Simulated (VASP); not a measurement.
Calculation: PBE GGA, VASP's PBE PAW potentials (set 64) (plane waves; VASP).

VASP input:

File KPOINTS:
```
Automatic mesh
0
Monkhorst-Pack
4 4 4
0 0 0
```

POSCAR:
```
HfC
2.3711040
  0.0000000000   0.9692864590   0.9716663630
  1.0000000000   0.0000000000   0.9716663630
  1.0000000000   0.9692864590   0.0000000000
Hf C
1 1
Cartesian
  0.0000000000   0.0000000000   0.0000000000
  1.0342840000   0.9692864590   0.9716663630
```

**INCAR**
```
ENCUT = 520
SYSTEM = HfC
ISIF = 2   # forces and stress, cell fixed
NELM = 100   # most electronic steps
GGA = PE   # PBE
EDIFF = 1E-6
LREAL = F   # projection in real space or not
SIGMA = 0.1
LWAVE = F
ALGO = Normal
ISMEAR = 1   # Methfessel-Paxton
LASPH = T   # aspherical one-centre terms
LMAXMIX = 6
PREC = Accurate
LCHARG = F
```

POTCAR, in this order: Hf_pv C (PBE.64 set). Program: vasp_std.

Output of the run:

**OUTCAR**
```
 ion  position               nearest neighbor table
   1  0.000  0.000  0.000-   2 2.29   2 2.30   2 2.30   2 2.31   2 2.31   2 2.45
   2  0.483  0.517  0.517-   1 2.29   1 2.30   1 2.30   1 2.31   1 2.31   1 2.45
  LATTYP: Found a face centered orthorhombic cell.
 ALAT       =     4.5965580000
 B/A-ratio  =     1.0024553155
 C/A-ratio  =     1.0316867534
 Subroutine PRICEL returns:
 Original cell was already a primitive cell.
 Subroutine GETGRP returns: Found  4 space group operations
The static configuration has the point symmetry C_2v.
The dynamic configuration has the point symmetry C_2v.
 Subroutine INISYM returns: Found  4 space group operations
 Subroutine IBZKPT returns following result:
 Found     32 irreducible k-points:

 Following reciprocal coordinates:
            Coordinates               Weight
  0.125000  0.125000  0.125000      8.000000
  0.375000  0.125000  0.125000      8.000000
 -0.375000  0.125000  0.125000      8.000000
 -0.125000  0.125000  0.125000      8.000000
  0.125000  0.375000  0.125000      8.000000
  0.375000  0.375000  0.125000      8.000000
 -0.375000  0.375000  0.125000      8.000000
...
```

File OSZICAR:
```
       N       E                     dE             d eps       ncg     rms          rms(c)
DAV:   1     0.245339632097E+02    0.24534E+02   -0.78412E+03   704   0.121E+03
DAV:   2    -0.224113796501E+02   -0.46945E+02   -0.44480E+02   918   0.219E+02
DAV:   3    -0.241939130004E+02   -0.17825E+01   -0.17666E+01   904   0.326E+01
DAV:   4    -0.242104741325E+02   -0.16561E-01   -0.16548E-01   851   0.326E+00
DAV:   5    -0.242106670918E+02   -0.19296E-03   -0.19294E-03   930   0.305E-01    0.576E+01
DAV:   6    -0.210492592784E+02    0.31614E+01   -0.19822E+01   790   0.233E+01    0.410E+01
DAV:   7    -0.209884515789E+02    0.60808E-01   -0.62044E-01   827   0.613E+00    0.249E+01
DAV:   8    -0.209813646420E+02    0.70869E-02   -0.55680E-02   827   0.241E+00    0.609E+00
DAV:   9    -0.209757547779E+02    0.56099E-02   -0.24991E-02   800   0.100E+00    0.190E+00
DAV:  10    -0.209755661675E+02    0.18861E-03   -0.78281E-04   863   0.243E-01    0.481E-01
DAV:  11    -0.209755656703E+02    0.49726E-06   -0.16098E-04   802   0.971E-02    0.594E-02
DAV:  12    -0.209755632064E+02    0.24638E-05   -0.80725E-06   811   0.237E-02    0.688E-02
DAV:  13    -0.209755624692E+02    0.73725E-06   -0.39792E-07   403   0.708E-03
   1 F= -.20975562E+02 E0= -.20975686E+02  d E =0.370585E-03
```

**OUTCAR**
```
------------------------ aborting loop because EDIFF is reached ----------------------------------------
  FORCE on cell =-STRESS in cart. coord.  units (eV):
  Direction    XX          YY          ZZ          XY          YZ          ZX
  --------------------------------------------------------------------------------------
  Total       -0.9251155      0.7577763      0.5883107      0.0000000      0.0000000      0.0000000
  in kB      -59.0276418     48.3504486     37.5375758      0.0000000      0.0000000      0.0000000
  external PRESSURE =       8.9534609 kB  Pullay stress =       0.0000000 kB
  volume of cell :       25.11
      direct lattice vectors                 reciprocal lattice vectors
     0.000000000  2.298279000  2.303922000    -0.210872235  0.217554092  0.217021236
     2.371104000  0.000000000  2.303922000     0.210872235 -0.217554092  0.217021236
     2.371104000  2.298279000  0.000000000     0.210872235  0.217554092 -0.217021236
 POSITION                                       TOTAL-FORCE (eV/Angst)
 -----------------------------------------------------------------------------------
      0.00000      0.00000      0.00000         0.382649      0.000000      0.000000
      2.45239      2.29828      2.30392        -0.382649      0.000000      0.000000
 -----------------------------------------------------------------------------------
    total drift:                               -0.000012     -0.000001     -0.000001
  FREE ENERGIE OF THE ION-ELECTRON SYSTEM (eV)
  ---------------------------------------------------
  free  energy   TOTEN  =       -20.9755624692 eV

  energy  without entropy=      -20.9759330541  energy(sigma->0) =      -20.97568600
```
(Selected blocks of OUTCAR.)

**OUTCAR**
```
 val. band max:        5.6804447992   @ k =   0.1250   0.1250   0.1250

 cond. band min:       6.3127002698   @ k =   0.3750  -0.1250   0.3750


 Fermi energy:         5.7578733086

 k-point     1 :       0.1250    0.1250    0.1250
  band No.  band energies     occupation
      1     -23.7166      2.00000
      2     -23.6311      2.00000
      3     -23.6012      2.00000
      4      -5.9525      2.00000
      5       5.0154      2.00000
      6       5.6645      2.03365
      7       5.6804      1.96635
      8       7.7931      0.00000
      9       8.0252      0.00000
     10       8.3094      0.00000
     11      10.7951      0.00000

 k-point     2 :       0.3750    0.1250    0.1250
  band No.  band energies     occupation
      1     -24.0494      2.00000
      2     -23.7585      2.00000
      3     -23.6172      2.00000
      4      -4.2132      2.00000
      5       1.9646      2.00000
      6       3.5894      2.00000
      7       3.8568      2.00000
      8       9.0665      0.00000
      9       9.3507      0.00000
     10      10.9401      0.00000
     11      12.3098      0.00000

 k-point     3 :      -0.3750    0.1250    0.1250
  band No.  band energies     occupation
      1     -24.2396      2.00000
      2     -23.7630      2.00000
      3     -23.6702      2.00000
      4      -2.9662      2.00000
      5       0.4003      2.00000
      6       3.0377      2.00000
      7       3.3309      2.00000
      8       9.8646      0.00000
      9      11.3527      0.00000
     10      11.7062      0.00000
     11      13.7519      0.00000

 k-point     4 :      -0.1250    0.1250    0.1250
  band No.  band energies     occupation
      1     -23.8935      2.00000
      2     -23.6638      2.00000
      3     -23.6544      2.00000
      4      -5.1561      2.00000
      5       2.9596      2.00000
      6       4.6541      2.00000
      7       5.1783      2.00000
      8       7.1494     -0.00000
      9       9.6725      0.00000
...
```

Unless said otherwise, spin-orbit coupling is left out, though it shifts the bands of the heavy elements here.

The compound is HfC in the rock salt structure. The cell is strained from cubic to orthorhombic and was not relaxed, and the atoms are displaced from their ideal sites. The k-mesh is coarse (spacing up to 0.59 per Å, 2π included), so the numbers may not be converged in it. HfC is metallic: the gap between the printed band edges only means that this mesh misses the k-points where the bands meet the Fermi level. The run is one of a series of settings (KPOINTS 4×4×4 Monkhorst-Pack mesh against the base run), some of them coarse on purpose.
